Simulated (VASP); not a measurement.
The system is Cr.

```
Cr
1.0
    -1.40000    1.40000    1.40000
     1.40000   -1.40000    1.40000
     1.40000    1.40000   -1.40000
Cr
1
Direct
  0.00000 0.00000 0.00000
```

The cell was built by a generator and needn't be a form met in nature.

```yaml
Program: VASP 6.6.1
Task: relaxation of cell and atoms
Functional: PBE
Dispersion: D3(BJ)
Potentials_or_basis: VASP PAW PBE potentials, release 64 (Cr_pv)
Cutoff: 600 eV
k_mesh: 20 × 20 × 20
Occupations: methfessel-paxton, width 0.1 eV
Spin: no spin polarisation
```

At the start: pressure 6.1 GPa; volume 10.98 Å³/atom.

Q: Where does the relaxation end?

A: Over 3 steps the energy falls by 4.4 meV/atom and the volume is 11.21 Å³/atom (+2.2 %); space group Im-3m (No. 229, to 0.05 Å).

Step by step:
| step | energy change (eV) | largest force (eV/Å) | pressure (GPa) | volume (Å³) |
| --- | --- | --- | --- | --- |
| 1 | 0.0000 | 0.0000 | 6.13 | 10.98 |
| 2 | 0.0099 | 0.0000 | -9.94 | 11.66 |
| 3 | -0.0044 | 0.0000 | -0.07 | 11.21 |

Final structure:
```cif
data_structure
_symmetry_space_group_name_H-M 'P 1'
_symmetry_Int_Tables_number 1
_cell_length_a 2.4422
_cell_length_b 2.4422
_cell_length_c 2.4422
_cell_angle_alpha 109.471
_cell_angle_beta 109.471
_cell_angle_gamma 109.471
_cell_volume 11.21
loop_
_atom_site_label
_atom_site_type_symbol
_atom_site_fract_x
_atom_site_fract_y
_atom_site_fract_z
_atom_site_occupancy
Cr1 Cr 0.00000 0.00000 0.00000 1
```

Caveat: the run has no spin polarisation; pairwise dispersion overbinds metals, which lowers pressure and volume.

Cost: the PBE+D3(BJ) cell relaxation behind this needed 27 s of wall time on one MPI rank of Intel Xeon 6975P-C (Granite Rapids). Command: `mpirun -np 1 vasp_std > vasp.out`. The host was shared with other jobs, which can slow a run.
